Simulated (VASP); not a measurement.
# CBrCl₂F: constrained molecular dynamics

CBrCl₂F, molecule in box, 5 atoms in the cell. PBE, constrained or biased molecular dynamics; PAW potentials F, C, Cl, Br (PBE set).

Held coordinates: R 2 5.

## Input

INCAR:
```
PREC = Normal
EDIFF = 1E-5
LREAL = F
ALGO = Normal
NELMIN = 4
ISYM = 0
LWAVE = F
LCHARG = F
IBRION = 0
ISIF = 2
TEBEG = 400
POTIM = 1.0
RANDOM_SEED = 458244 0 0
ENCUT = 400
ISMEAR = 0
SIGMA = 0.02
MDALGO = 2
SMASS = 0
LBLUEOUT = T
NSW = 40
```

KPOINTS:
```
k-points
0
Gamma
  1 1 1
```

ICONST:
```
R 2 5 0
R 2 4 7
A 5 2 4 7
M 2 5 4 7
P 2 5 2 4 7
W 2 5 2.33 9 14 7
cX 2 7
X 5 7
```

POSCAR:
```
CBrCl2F
1.0
    9.0000000000      0.0000000000      0.0000000000
    0.0000000000      9.0000000000      0.0000000000
    0.0000000000      0.0000000000      8.5000000000
F C Cl Br
1 1 2 1
Direct
    0.4994944500      0.4808555600      0.6189823500
    0.5148499900      0.4684777700      0.4636882300
    0.6551611100      0.3381222300      0.4241588200
    0.3448388900      0.4101000000      0.3833235300
    0.5694277800      0.6618777700      0.3810176500
```

Commands:
```
cat potpaw_PBE.64/F/POTCAR potpaw_PBE.64/C/POTCAR potpaw_PBE.64/Cl/POTCAR potpaw_PBE.64/Br/POTCAR > POTCAR
mpirun -np 1 vasp_gam > vasp.out
```

## Result

- Mean force dA/dxi (eV per unit): -0.25

The thermostat is set to 400 K; after its first fifth the run averages 453 K.

The constraints are off by 4.9e-06 at most, with SHAKETOL = 1e-05.

ICONST:
```
R 2 5 0
R 2 4 7
A 5 2 4 7
M 2 5 4 7
P 2 5 2 4 7
W 2 5 2.33 9 14 7
cX 2 7
X 5 7
```

REPORT:
```
MDALGO =   2
               SCALING =       0
                 CNEXP =     9.000   14.000
           EQUI_REGIME =      0
          SHAKEMAXITER =      1000
              SHAKETOL =   0.100000E-04
          SHAKETOLSOFT =   0.100000E-04
              SHAKESCA =    2.00000000
           RANDOM_SEED =            458244                0                0

   original number of atomic DOF:         12
   number of independent constraints:      1
   number of active DOF:                  11

========================================
         MD step No.       1
========================================

  Atomic velocities initialized by STEP_tb

  >Monit_coord
   mc> R          1.75610
   mc> A          1.92633
   mc> M          1.05788
   mc> P          1.10489
   mc> W          0.87489
   mc> cX         4.63365
   mc> X          0.56943

  SHAKE converged in   10 steps

  >Const_coord
   cc> R    1.94030   1.94029 -0.425632E-05

  >Blue_moon
        lambda        |z|^(-1/2)    GkT           |z|^(-1/2)*(lambda+GkT)
   b_m>  0.235377E+01  0.323133E+01 -0.729119E-14  0.760579E+01

  >Energies
                    E_tot             E_pot             E_kin               EPS                ES
[... 57 lines left out ...]
   mc> M          1.10912
   mc> P          1.06956
   mc> W          0.87489
   mc> cX         4.63705
   mc> X          0.56400

  SHAKE converged in    8 steps

  >Const_coord
   cc> R    1.94030   1.94030  0.455990E-05

  >Blue_moon
        lambda        |z|^(-1/2)    GkT           |z|^(-1/2)*(lambda+GkT)
   b_m> -0.626709E+00  0.323133E+01 -0.928538E-14 -0.202510E+01

  >Energies
                    E_tot             E_pot             E_kin               EPS                ES
   e_b>   -0.18386198E+02   -0.18369263E+02    0.87351062E-01    0.14928881E-01   -0.11884890E+00

  >Temperature
               T_sim     T_inst
   tmprt>    400.000    184.302

  >Thermostat:
           s(n+1) sdot(n+1)      s(n)   sdot(n)        Qs
   s_b>  -0.28671   0.02365  -0.31345   0.02984   0.00399

           RANDOM_SEED =            458244               30                0
```

Limits: the run is only 0.04 ps long, so its averages are rough.

VASP 6.6.1 took 160 s on 1 core (Intel Xeon Platinum 8124M @ 3.00GHz (Skylake/Cascade Lake)), a shared host.
